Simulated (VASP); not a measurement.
Input for VASP

POSCAR:
```
MoSe2
1
    3.2688576282     0.0000000000     0.0000000000
   -1.6344288141     2.8309136461    -0.0000000000
   -0.0000000000     0.0000000000     7.2546463287
Mo Se
1 2
Direct
  1.0000000000   0.0000000000   0.0000000000
  0.3333330000   0.6666670000   0.2295927398
  0.3333330000   0.6666670000   0.7704072602
```

### INCAR
```
! general
SYSTEM =MoSe2
PREC   =Accurate
ENCUT  =400
LREAL  =.FALSE.
LASPH  =.TRUE.

! electronic loop
EDIFF  =1E-6
NELM   =100
ALGO   =Normal
LMAXMIX=4

! smearing
ISMEAR =0
SIGMA  =0.05

! functional
GGA    =PS

! ions
IBRION =2
NSW    =60
ISIF   =3
EDIFFG =-0.02

! output
LWAVE  =.FALSE.
LCHARG =.FALSE.
```

File KPOINTS:
```
K-points
0
gamma
 7 7 3
```

POTCAR, in this order: Mo_sv Se (PBE.64 set). Program: vasp_std.

### Question
Translate this PBEsol calculation to the unnamed code.

### Answer
One equivalent input (not run):
Unnamed-code input:
```yaml
crystal:
  lattice:
    - [3.2688576, 0.0000000, 0.0000000]
    - [-1.6344288, 2.8309136, 0.0000000]
    - [0.0000000, 0.0000000, 7.2546463]
  atoms:
    - { symbol: Mo, position: [1.0000000, 0.0000000, 0.0000000] }
    - { symbol: Se, position: [0.3333330, 0.6666670, 0.2295927] }
    - { symbol: Se, position: [0.3333330, 0.6666670, 0.7704073] }
kpoints:
  mp_grid: { grid: [7, 7, 3] }
hamiltonian:
  xc: pbesol
  pseudopotentials: { kind: paw }
scf:
  occupations: { method: gaussian, width: 0.05 }
  max_iter: 100
relax:
  max_steps: 60
  f_tol: 0.02
  cell: {}
output: { forces: true, stress: true, eigenvalues: true }
```
What does not carry over: each code has its own PAW files, so the cut-off isn't converted (ENCUT is set for VASP's; basis.ecutwfc is left out, and the unnamed code then takes the one that its files recommend); the unnamed code stops its SCF on the density residual and VASP on the energy change (EDIFF).

The structure comes from a computed database's MoSe2 entry (P-6m2); how it stands against other phases isn't given here. It was relaxed first, which changed the volume by -60 %. The start is the result of an earlier pass.
